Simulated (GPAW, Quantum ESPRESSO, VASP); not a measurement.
## Code comparison for CsGeI3 (P1, 5 atoms in the cell)

Self-consistent single point.

```yaml
crystal:
  lattice:
    - [4.35337, -4.22419, 0.00000]
    - [4.35337, 4.22419, 0.00000]
    - [-0.32427, 0.00000, 6.11949]
  atoms:
    - { symbol: Cs, position: [0.91097, 0.90926, 0.58999] }
    - { symbol: Ge, position: [0.37135, 0.37195, 0.13359] }
    - { symbol: I, position: [0.41248, 0.41361, 0.57870] }
    - { symbol: I, position: [0.91929, 0.40508, 0.09373] }
    - { symbol: I, position: [0.40991, 0.92409, 0.09200] }
```

All programs got the same cell, k-point mesh and kind of occupations (in VASP's words: KPOINTS grid = 2 2 2; KPOINTS shift = 0 0 0; ISMEAR = 0; SIGMA = 0.01 eV); potentials, basis and cutoffs are each program's usual ones.

| code | model | pressure (GPa) | largest force (eV/Å) | gap on the mesh (eV) | cutoff |
|---|---|---|---|---|---|
| VASP | PBEsol, VASP's PBE PAW potentials (set 64) | 0.31 | 0.556 | 0.943 | 300 eV |
| GPAW | PBEsol, GPAW PAW datasets PBEsol (made by gpaw-setup) | 0.50 | 0.539 | 0.941 | 600 eV |
| Quantum ESPRESSO | PBEsol, GBRV 1.5 ultrasoft (PBESOL) pseudopotentials | 0.43 | 0.555 | 0.950 | 50 Ry |

Size of the force on each atom (eV/Å): Sizes of forces hide their directions.

```tsv
code	Cs1	Ge2	I3	I4	I5
VASP	0.005	0.556	0.161	0.233	0.190
GPAW	0.004	0.539	0.146	0.216	0.175
Quantum ESPRESSO	0.005	0.555	0.161	0.233	0.190
```

Gaps are read on the mesh.

The spread over the programs that give each value: pressure within 0.19 GPa; largest force within 0.017 eV/Å; gap on the mesh within 0.009 eV.

The starting cell comes from a database of computed structures (which also holds hypothetical and non-ambient phases and stackings), without a prior relaxation at this level. Its atoms were displaced at random. On VASP's run: Spin-orbit coupling is off.

Question: Why do the programs differ, and what cannot be compared?

Answer: Differences of this kind can come from the potentials, where these differ, and from what each basis and cutoff leave unconverged. The valence holds different numbers of electrons (VASP 44, GPAW 34, Quantum ESPRESSO 44). The zero of total energies and Fermi levels follows the potentials and each program's conventions, so they are not compared here.

The shared mesh is coarse (it stands for a supercell whose shortest vector is 12 Å), so the values are not converged in it.

VASP's run is marked for a possible Pulay error in its stress at this cutoff; no cutoff test was made.

VASP ran the fixed occupations as a Gaussian smearing of 0.01 eV.

Left out of this page: unnamed code, ABINIT, CP2K, Elk and SIESTA (not drawn, or without a comparable value); FLEUR (stopped by limits of time or memory).
